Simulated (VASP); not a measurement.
# CoSi: structure and properties in VASP, part 3 of 8

How well does PBE + D3(BJ) + U reproduce what experiment finds for CoSi? The cell is relaxed first, and properties follow on it. The start is a cell from a database of measured crystal structures.

VASP 6.6.1; PBE with D3(BJ), DFT+U (Co d 5 eV), spin-polarised from a ferromagnetic start; plane waves and PAW (Co, Si).

Still holding for the runs below: The magnetic state follows from one typed start and may not be the lowest. The k-mesh is coarse for a metal. A U on the itinerant d states of such a compound is hard to justify; it moves the bands at the Fermi level and favours large moments.

So far. Step 2 (Full relaxation (PBE + D3(BJ) + U)): It ends with a largest force of 0.008 eV/Å and a pressure of 0.07 GPa. The volume lies -2.7 % from that of the database's start, part of which can be the thermal and zero-point expansion of its experiment.

The database entry behind the starting cell differs from later determinations by our own check (0.1 to 0.3 % short, probably kX units), so it need not match the best structure at ambient conditions.

### Step 3. Second relaxation

A relaxation keeps the plane waves of the cell it began with, so it is repeated from the new cell, on a basis made for it.

File INCAR:

```
SYSTEM = CoSi
PREC = Accurate
ENCUT = 400
EDIFF = 1E-06
NELM = 100
ISMEAR = 0
SIGMA = 0.05
LREAL = .FALSE.
ALGO = Normal
GGA = PE
IVDW = 12
NBANDS = 43
ISPIN = 2
MAGMOM = 2 2 2 2 0 0 0 0
LDAU = .TRUE.
LDAUTYPE = 2
LDAUL = 2 -1
LDAUU = 5 0
LDAUJ = 0 0
LDAUPRINT = 1
LASPH = .TRUE.
LMAXMIX = 4
LORBIT = 11
LWAVE = .FALSE.
LCHARG = .FALSE.
KPAR = 4
IBRION = 2
NSW = 60
ISIF = 3
EDIFFG = -0.01
```

File POSCAR:

```
CoSi
1.0
    4.3984237594      0.0000000000      0.0000000000
    0.0000000000      4.3984237594      0.0000000000
    0.0000000000      0.0000000000      4.3984237594
Co Si
4 4
Direct
    0.1400591412      0.1400591412      0.1400591412
    0.3599408588      0.8599408588      0.6400591412
    0.6400591412      0.3599408588      0.8599408588
    0.8599408588      0.6400591412      0.3599408588
    0.8440961369      0.8440961369      0.8440961369
    0.6559038631      0.1559038631      0.3440961369
    0.3440961369      0.6559038631      0.1559038631
    0.1559038631      0.3440961369      0.6559038631
```

File KPOINTS:

```
Automatic mesh
0
Gamma
5 5 5
0 0 0
```

PAW data sets: Co and Si (PBE family, release 64).

The run is started by

```console
> mpirun -np 4 vasp_std
```

The program printed:

```text
[... set-up lines as in an earlier step ...]
 entering main loop
       N       E                     dE             d eps       ncg     rms          rms(c)
DAV:   1     0.334827755117E+03    0.33483E+03   -0.18176E+04  1892   0.117E+03
DAV:   2    -0.985320598658E+01   -0.34468E+03   -0.32039E+03  1898   0.284E+02
DAV:   3    -0.386122510887E+02   -0.28759E+02   -0.27148E+02  2139   0.986E+01
DAV:   4    -0.393785300068E+02   -0.76628E+00   -0.76268E+00  2245   0.159E+01
DAV:   5    -0.394013402536E+02   -0.22810E-01   -0.22802E-01  2373   0.244E+00    0.290E+01
DAV:   6    -0.430367878049E+02   -0.36354E+01   -0.38467E+01  2246   0.932E+01    0.203E+01
DAV:   7    -0.374548785250E+02    0.55819E+01   -0.19389E+01  2173   0.684E+01    0.821E+00
DAV:   8    -0.375998428758E+02   -0.14496E+00   -0.11858E+00  2503   0.772E+00    0.572E+00
DAV:   9    -0.376825491705E+02   -0.82706E-01   -0.15438E-01  2564   0.446E+00    0.285E+00
DAV:  10    -0.377742284317E+02   -0.91679E-01   -0.75186E-02  2913   0.320E+00    0.152E+00
DAV:  11    -0.378244688338E+02   -0.50240E-01   -0.48327E-02  3047   0.245E+00    0.517E-01
DAV:  12    -0.378397721277E+02   -0.15303E-01   -0.20809E-02  2695   0.140E+00    0.238E-01
DAV:  13    -0.378428509385E+02   -0.30788E-02   -0.74964E-03  2396   0.702E-01    0.116E-01
DAV:  14    -0.378435297093E+02   -0.67877E-03   -0.11619E-03  2457   0.275E-01    0.790E-02
DAV:  15    -0.378436866170E+02   -0.15691E-03   -0.34850E-04  2272   0.159E-01    0.378E-02
DAV:  16    -0.378437818364E+02   -0.95219E-04   -0.98044E-05  2830   0.993E-02    0.192E-02
DAV:  17    -0.378438236706E+02   -0.41834E-04   -0.38326E-05  2439   0.548E-02    0.153E-02
DAV:  18    -0.378438814582E+02   -0.57788E-04   -0.37716E-05  2537   0.988E-02    0.991E-03
DAV:  19    -0.378439065813E+02   -0.25123E-04   -0.48660E-05  2748   0.807E-02    0.571E-03
DAV:  20    -0.378439102678E+02   -0.36865E-05   -0.12519E-05  1938   0.308E-02    0.287E-03
DAV:  21    -0.378439108635E+02   -0.59565E-06   -0.36322E-06  1460   0.131E-02
   1 F= -.41871016E+02 E0= -.41870260E+02  d E =-.418710E+02  mag=     4.0000
 curvature:   0.00 expect dE= 0.000E+00 dE for cont linesearch  0.000E+00
 trial: gam= 0.00000 g(F)=  0.172E-04 g(S)=  0.562E-07 ort = 0.000E+00 (trialstep = 0.100E+01)
 search vector abs. value=  0.172E-04
 reached required accuracy - stopping structural energy minimisation
```

Run time: 30 s. Hardware: 4 MPI ranks of Intel Xeon Platinum 8259CL at 2.50GHz (Skylake/Cascade Lake), shared host; peak memory 0.87 GiB; 1.9 min of CPU time.

Parts of OUTCAR (step 3):

```text
  LATTYP: Found a simple cubic cell.
 ALAT       =     4.3984237594

 Found     11 irreducible k-points:

   ENCUT  =  400.0 eV  29.40 Ry    5.42 a.u.   7.17  7.17  7.17*2*pi/ulx,y,z

   NELECT =      52.0000    total number of electrons

atom =   1  type =  1  l = 2

 onsite density matrix

spin component  1

  0.8965 -0.0169 -0.0122 -0.0169  0.0004
 -0.0169  0.8965  0.0057 -0.0169 -0.0107
 -0.0122  0.0057  0.8751  0.0064  0.0000
 -0.0169 -0.0169  0.0064  0.8965  0.0103
  0.0004 -0.0107  0.0000  0.0103  0.8751

spin component  2

  0.6231  0.1109  0.1523  0.1109 -0.0370
  0.1109  0.6231 -0.0441  0.1109  0.1504
  0.1523 -0.0441  0.7125 -0.1082  0.0000
  0.1109  0.1109 -0.1082  0.6231 -0.1134
 -0.0370  0.1504  0.0000 -0.1134  0.7125

 occupancies and eigenvectors

  o =  0.3958  v =  0.0000  0.0000  0.0000  0.0000  0.0000 -0.2056 -0.4751  0.2653  0.6807  0.4453      0.0000  0.0000  0.0000  0.0000  0.0000  0.0000  0.0000  0.0000  0.0000  0.0000
  o =  0.3958  v =  0.0000  0.0000  0.0000  0.0000  0.0000  0.6673 -0.5117 -0.4453 -0.1556  0.2653      0.0000  0.0000  0.0000  0.0000  0.0000  0.0000  0.0000  0.0000  0.0000  0.0000
  o =  0.8288  v =  0.0000  0.0000  0.0000  0.0000  0.0000  0.2235 -0.4229  0.2672  0.1995 -0.8124      0.0000  0.0000  0.0000  0.0000  0.0000  0.0000  0.0000  0.0000  0.0000  0.0000
  o =  0.8288  v =  0.0000  0.0000  0.0000  0.0000  0.0000 -0.3594 -0.0138 -0.8124  0.3732 -0.2672      0.0000  0.0000  0.0000  0.0000  0.0000  0.0000  0.0000  0.0000  0.0000  0.0000
  o =  0.8450  v =  0.0000  0.0000  0.0000  0.0000  0.0000 -0.5774 -0.5774 -0.0000 -0.5774  0.0000      0.0000  0.0000  0.0000  0.0000  0.0000  0.0000  0.0000  0.0000  0.0000  0.0000
  o =  0.8626  v = -0.5774 -0.5774 -0.0000 -0.5774  0.0000  0.0000  0.0000  0.0000  0.0000  0.0000      0.0000  0.0000  0.0000  0.0000  0.0000  0.0000  0.0000  0.0000  0.0000  0.0000
  o =  0.8700  v = -0.2605  0.0872 -0.9344  0.1733 -0.1464  0.0000  0.0000  0.0000  0.0000  0.0000      0.0000  0.0000  0.0000  0.0000  0.0000  0.0000  0.0000  0.0000  0.0000  0.0000
  o =  0.8700  v = -0.0497  0.2505 -0.1464 -0.2008  0.9344  0.0000  0.0000  0.0000  0.0000  0.0000      0.0000  0.0000  0.0000  0.0000  0.0000  0.0000  0.0000  0.0000  0.0000  0.0000
  o =  0.9185  v =  0.7720 -0.4023 -0.3243 -0.3697  0.0187  0.0000  0.0000  0.0000  0.0000  0.0000      0.0000  0.0000  0.0000  0.0000  0.0000  0.0000  0.0000  0.0000  0.0000  0.0000
  o =  0.9185  v =  0.0189  0.6591 -0.0187 -0.6780 -0.3243  0.0000  0.0000  0.0000  0.0000  0.0000      0.0000  0.0000  0.0000  0.0000  0.0000  0.0000  0.0000  0.0000  0.0000  0.0000

atom =   2  type =  1  l = 2

 onsite density matrix

spin component  1

  0.8965  0.0169 -0.0122  0.0169  0.0004
  0.0169  0.8965 -0.0057 -0.0169  0.0107
 -0.0122 -0.0057  0.8751 -0.0064  0.0000
  0.0169 -0.0169 -0.0064  0.8965 -0.0103
  0.0004  0.0107  0.0000 -0.0103  0.8751

spin component  2

  0.6231 -0.1109  0.1523 -0.1109 -0.0370
 -0.1109  0.6231  0.0441  0.1109 -0.1504
  0.1523  0.0441  0.7125  0.1082 -0.0000
 -0.1109  0.1109  0.1082  0.6231  0.1134
 -0.0370 -0.1504 -0.0000  0.1134  0.7125

 occupancies and eigenvectors

  o =  0.3958  v =  0.0000  0.0000  0.0000  0.0000  0.0000  0.2038  0.6803 -0.0299 -0.4765  0.5174      0.0000  0.0000  0.0000  0.0000  0.0000  0.0000  0.0000  0.0000  0.0000  0.0000
  o =  0.3958  v =  0.0000  0.0000  0.0000  0.0000  0.0000 -0.6679 -0.1574  0.5174 -0.5104  0.0299      0.0000  0.0000  0.0000  0.0000  0.0000  0.0000  0.0000  0.0000  0.0000  0.0000
  o =  0.8288  v =  0.0000  0.0000  0.0000  0.0000  0.0000  0.4221  0.1847  0.8434  0.2374 -0.1418      0.0000  0.0000  0.0000  0.0000  0.0000  0.0000  0.0000  0.0000  0.0000  0.0000
  o =  0.8288  v =  0.0000  0.0000  0.0000  0.0000  0.0000 -0.0304 -0.3807  0.1418  0.3503  0.8434      0.0000  0.0000  0.0000  0.0000  0.0000  0.0000  0.0000  0.0000  0.0000  0.0000
  o =  0.8450  v =  0.0000  0.0000  0.0000  0.0000  0.0000  0.5774 -0.5774 -0.0000 -0.5774 -0.0000      0.0000  0.0000  0.0000  0.0000  0.0000  0.0000  0.0000  0.0000  0.0000  0.0000
  o =  0.8626  v =  0.5774 -0.5774  0.0000 -0.5774  0.0000  0.0000  0.0000  0.0000  0.0000  0.0000      0.0000  0.0000  0.0000  0.0000  0.0000  0.0000  0.0000  0.0000  0.0000  0.0000
  o =  0.8700  v =  0.0076 -0.2258  0.0582  0.2334  0.9440  0.0000  0.0000  0.0000  0.0000  0.0000      0.0000  0.0000  0.0000  0.0000  0.0000  0.0000  0.0000  0.0000  0.0000  0.0000
  o =  0.8700  v =  0.2651  0.1391  0.9440  0.1260 -0.0582  0.0000  0.0000  0.0000  0.0000  0.0000      0.0000  0.0000  0.0000  0.0000  0.0000  0.0000  0.0000  0.0000  0.0000  0.0000
  o =  0.9185  v =  0.7487  0.2105 -0.3174  0.5382 -0.0691  0.0000  0.0000  0.0000  0.0000  0.0000      0.0000  0.0000  0.0000  0.0000  0.0000  0.0000  0.0000  0.0000  0.0000  0.0000
  o =  0.9185  v =  0.1892  0.7430 -0.0691 -0.5538  0.3174  0.0000  0.0000  0.0000  0.0000  0.0000      0.0000  0.0000  0.0000  0.0000  0.0000  0.0000  0.0000  0.0000  0.0000  0.0000

atom =   3  type =  1  l = 2

 onsite density matrix

spin component  1

  0.8965  0.0169  0.0122 -0.0169 -0.0004
  0.0169  0.8965  0.0057  0.0169 -0.0107
  0.0122  0.0057  0.8751 -0.0064 -0.0000
 -0.0169  0.0169 -0.0064  0.8965 -0.0103
 -0.0004 -0.0107 -0.0000 -0.0103  0.8751

spin component  2

  0.6231 -0.1109 -0.1523  0.1109  0.0370
 -0.1109  0.6231 -0.0441 -0.1109  0.1504
[...]
o =  0.3958  v =  0.0000  0.0000  0.0000  0.0000  0.0000  0.1792 -0.6741  0.0109 -0.4949 -0.5182      0.0000  0.0000  0.0000  0.0000  0.0000  0.0000  0.0000  0.0000  0.0000  0.0000
  o =  0.8288  v =  0.0000  0.0000  0.0000  0.0000  0.0000 -0.2061  0.4231  0.2284  0.2170 -0.8242      0.0000  0.0000  0.0000  0.0000  0.0000  0.0000  0.0000  0.0000  0.0000  0.0000
  o =  0.8288  v =  0.0000  0.0000  0.0000  0.0000  0.0000  0.3696 -0.0063 -0.8242  0.3633 -0.2284      0.0000  0.0000  0.0000  0.0000  0.0000  0.0000  0.0000  0.0000  0.0000  0.0000
  o =  0.8450  v =  0.0000  0.0000  0.0000  0.0000  0.0000  0.5774  0.5774 -0.0000 -0.5774 -0.0000      0.0000  0.0000  0.0000  0.0000  0.0000  0.0000  0.0000  0.0000  0.0000  0.0000
  o =  0.8626  v = -0.5774 -0.5774 -0.0000  0.5774 -0.0000  0.0000  0.0000  0.0000  0.0000  0.0000      0.0000  0.0000  0.0000  0.0000  0.0000  0.0000  0.0000  0.0000  0.0000  0.0000
  o =  0.8700  v =  0.2652 -0.1285 -0.9457  0.1367  0.0144  0.0000  0.0000  0.0000  0.0000  0.0000      0.0000  0.0000  0.0000  0.0000  0.0000  0.0000  0.0000  0.0000  0.0000  0.0000
  o =  0.8700  v =  0.0047 -0.2320  0.0144 -0.2273  0.9457  0.0000  0.0000  0.0000  0.0000  0.0000      0.0000  0.0000  0.0000  0.0000  0.0000  0.0000  0.0000  0.0000  0.0000  0.0000
  o =  0.9185  v =  0.3796  0.3926  0.1689  0.7722  0.2774  0.0000  0.0000  0.0000  0.0000  0.0000      0.0000  0.0000  0.0000  0.0000  0.0000  0.0000  0.0000  0.0000  0.0000  0.0000
  o =  0.9185  v = -0.6725  0.6650 -0.2774 -0.0075  0.1689  0.0000  0.0000  0.0000  0.0000  0.0000      0.0000  0.0000  0.0000  0.0000  0.0000  0.0000  0.0000  0.0000  0.0000  0.0000

 E-fermi :  13.0433

 spin component 1
 k-point     1 :       0.0000    0.0000    0.0000
  band No.  band energies     occupation
    ...
     23       9.9428      1.00000
     24       9.9428      1.00000
     25      10.6129      1.00000
     26      10.6129      1.00000
     27      10.6129      1.00000
     28      14.2087      0.00000
     29      14.2087      0.00000
     30      14.2087      0.00000
     31      14.4850      0.00000
     32      14.4850      0.00000
    ...

 k-point     2 :       0.2000    0.0000    0.0000
  band No.  band energies     occupation
    ...
     23       9.8447      1.00000
     24       9.9588      1.00000
     25      10.4710      1.00000
     26      10.5927      1.00000
     27      11.7781      1.00000
     28      13.1314      0.00631
     29      13.1476      0.00158
     30      13.5507      0.00000
     31      14.0194      0.00000
     32      15.2838      0.00000
    ...

 k-point     3 :       0.4000    0.0000    0.0000
  band No.  band energies     occupation
    ...
     26      10.6139      1.00000
     27      11.9989      1.00000
     28      12.2083      1.00000
     29      12.6875      1.00000
     30      12.8055      1.00000
     31      15.3566      0.00000
     32      16.0797      0.00000
     33      16.3340      0.00000
     34      16.6093      0.00000
     35      17.0105      0.00000
    ...

 k-point     4 :       0.2000    0.2000    0.0000
  band No.  band energies     occupation
    ...
     24       9.8684      1.00000
     25      10.4044      1.00000
     26      10.7746      1.00000
     27      11.7625      1.00000
     28      13.0375      0.56464
     29      13.1249      0.01046
     30      13.6835      0.00000
     31      14.0900      0.00000
     32      14.4494      0.00000
     33      16.0716      0.00000
    ...

 Edisp (eV)   -4.02710

  Total       0.00176     0.00176     0.00176     0.00000    -0.00000     0.00000
  in kB       0.03318     0.03318     0.03318     0.00000    -0.00000     0.00000
  external pressure =        0.03 kB  Pullay stress =        0.00 kB

  energy-cutoff  :      400.00
  volume of cell :       85.09
      direct lattice vectors                 reciprocal lattice vectors
     4.398423759  0.000000000  0.000000000     0.227354174  0.000000000  0.000000000
     0.000000000  4.398423759  0.000000000     0.000000000  0.227354174  0.000000000
     0.000000000  0.000000000  4.398423759     0.000000000  0.000000000  0.227354174

 POSITION                                       TOTAL-FORCE (eV/Angst)
 -----------------------------------------------------------------------------------
      0.61604      0.61604      0.61604         0.005368      0.005368      0.005368
      1.58317      3.78238      2.81525        -0.005368     -0.005368      0.005368
      2.81525      1.58317      3.78238         0.005368     -0.005368     -0.005368
      3.78238      2.81525      1.58317        -0.005368      0.005368     -0.005368
      3.71269      3.71269      3.71269        -0.000940     -0.000940     -0.000940
      2.88494      0.68573      1.51348         0.000940      0.000940     -0.000940
      1.51348      2.88494      0.68573        -0.000940      0.000940      0.000940
      0.68573      1.51348      2.88494         0.000940     -0.000940      0.000940
 -----------------------------------------------------------------------------------
    total drift:                                0.000001      0.000001      0.000000

  FREE ENERGIE OF THE ION-ELECTRON SYSTEM (eV)
  ---------------------------------------------------
  free  energy   TOTEN  =       -41.8710155641 eV

  energy  without entropy=      -41.8695035427  energy(sigma->0) =      -41.87025955

 total charge
# of ion       s       p       d       tot
------------------------------------------
    1        0.444   0.649   7.692   8.785
    2        0.444   0.649   7.692   8.785
    3        0.444   0.649   7.692   8.785
    4        0.444   0.649   7.692   8.785
    5        0.737   0.893   0.000   1.629
    6        0.737   0.893   0.000   1.629
    7        0.737   0.893   0.000   1.629
    8        0.737   0.893   0.000   1.629
--------------------------------------------------
tot          4.723   6.165  30.770  41.659

 magnetization (x)
# of ion       s       p       d       tot
------------------------------------------
    1       -0.001  -0.018   1.147   1.128
    2       -0.001  -0.018   1.147   1.128
    3       -0.001  -0.018   1.147   1.128
    4       -0.001  -0.018   1.147   1.128
    5        0.001  -0.027   0.000  -0.026
    6        0.001  -0.027   0.000  -0.026
    7        0.001  -0.027   0.000  -0.026
    8        0.001  -0.027   0.000  -0.026
--------------------------------------------------
tot         -0.000  -0.177   4.586   4.409

[... 6 parts as in an earlier step ...]

[... 10 further parts left out ...]
```

Little changed from the start: no atom moved by 0.005 Å and no cell edge by 0.1 %.

Numbers from this step:

| Item | Value |
| --- | --- |
| free energy (TOTEN) | -41.87 eV |
| energy at zero smearing | -41.87 eV |
| pressure | 0.003318 GPa |
| SCF cycles over all ionic steps | 21 |

It ends with a largest force of 0.009 eV/Å and a pressure of 0.00 GPa. The volume moved by under 0.01 %: the run met its threshold at the first step.

(Continued in part 4 of 8.)

[Lines on the potential files, build, host, timing and source positions are cut from VASP's logs without a mark.]

[Logs are printed without paths, hosts, clocks, repeated set-up lines and the standing remarks that a program may print on its own settings, such as how far it seeks lower states.]

[Hosts, paths, dates, database ids (printed as entryN), source tags and the programs' standing remarks are cut or masked in the printed files.]

[A measured line is paired with the nearest computed mode of its activity, which favours agreement.]

[In band tables of VASP the shares of atoms and orbitals are scaled to a sum of 1 inside the atoms' spheres.]
